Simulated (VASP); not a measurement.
Input:

```
Rb
1.0
   -2.23750     2.23750     2.23750
    2.23750    -2.23750     2.23750
    2.23750     2.23750    -2.23750
Rb
1
Direct
  0.00000   0.00000   0.00000
```

Method: LDA (Ceperley-Alder, Perdew-Zunger), VASP's LDA PAW potentials (set 64) (plane waves; VASP). Numerical set-up: 500 eV cut-off, 12×12×12 Γ-centred mesh, first-order Methfessel-Paxton smearing of 0.10 eV, potentials Rb_sv.

Energy and stress use the plane-wave basis of the starting cell.

Q: The ions, cell shape and volume at an external pressure of 10.0 GPa are relaxed. What does this cell relax into?

A: 
```
Rb
1.0
   -2.07566     2.07566     2.07566
    2.07566    -2.07566     2.07566
    2.07566     2.07566    -2.07566
Rb
1
Direct
  0.00000   0.00000   0.00000
```
Space group Im-3m (229), at a tolerance of 0.03 Å.

Q: How do energy and volume change from the first to the last step?

A: The energy (σ→0) changes by +407.8 meV/atom and the volume by -20.2 %, in 3 ionic steps.

The compound is Rb in the bcc structure. This run relaxes it under an external pressure of 10 GPa. Symmetry was kept, so distortions that lower it aren't found.
